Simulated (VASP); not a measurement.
Runs of VASP 6.6.1 on Na2Sc. It takes space group P-3m1 (No. 164, trigonal). Conventional cell: a = 3.373 Å, b = 3.373 Å, c = 5.630 Å, α = 90.00°, β = 90.00°, γ = 120.00°. Around Na (site symmetry 3m) lie 3 Sc at 2.40 Å. Sc (site symmetry -3m) is surrounded by 6 Na at 2.40 Å. The cell was built by a generator and needn't be a form met in nature.

| task | level | U | cell | cutoff (eV) | smearing | atoms held fixed (from 0) | other keys | gap on the mesh (eV) | pressure (GPa) | relaxed volume (Å³/atom) | largest force (eV/Å) |
| --- | --- | --- | --- | --- | --- | --- | --- | --- | --- | --- | --- |
| relaxation of the atoms | PBE | - | atoms relaxed | 520 | methfessel-paxton 0.2 eV | [0] | IBRION = 2; POTIM = 0.1 | none | 21.0 | - | - |
| single point | PBE | - | as given | 520 | fermi-dirac 0.05 eV | - | - | none | 29.5 | - | 3.98 |
| relaxation of cell and atoms | PBE | - | relaxed | 600 | methfessel-paxton 0.1 eV | - | - | none | 0.0 | 29.38 | - |
| relaxation of cell and atoms | RPBE | - | relaxed | 600 | methfessel-paxton 0.1 eV | - | - | none | 0.0 | (a) | 0.01 |

Alike in all rows: potentials or basis VASP PAW PBE potentials, release 64 (Na_pv, Sc_sv); no spin polarisation; k mesh 9 × 9 × 5.

**Question.** Estimate the missing entries.

**Answer.** (a) 30.80.

Caveats: the volume moved by over 15 % at a fixed basis, so the end points are rough (some runs); the pressure on the cell as given is tens of GPa (some runs); forces of over 1 eV/Å show positions far from the minimum, so gaps and moduli don't describe the material at rest (some runs); the PAW data sets were made with another functional, which shifts forces and pressure a little (some runs).

A gap of «none» marks a metal or a gap under the smearing width.

Wall time of the runs with 3 atoms in the input: PBE single point, 32 s; RPBE cell relaxation, 6.9 min; PBE relaxation, 7.6 min; PBE cell relaxation, 16 min. They ran on one MPI rank of Intel Xeon Platinum 8488C (Sapphire Rapids). Launch command: `mpirun -np 1 vasp_std > vasp.out`. Each time covers all that its run computed. The hosts were shared with other jobs, which can slow a run.
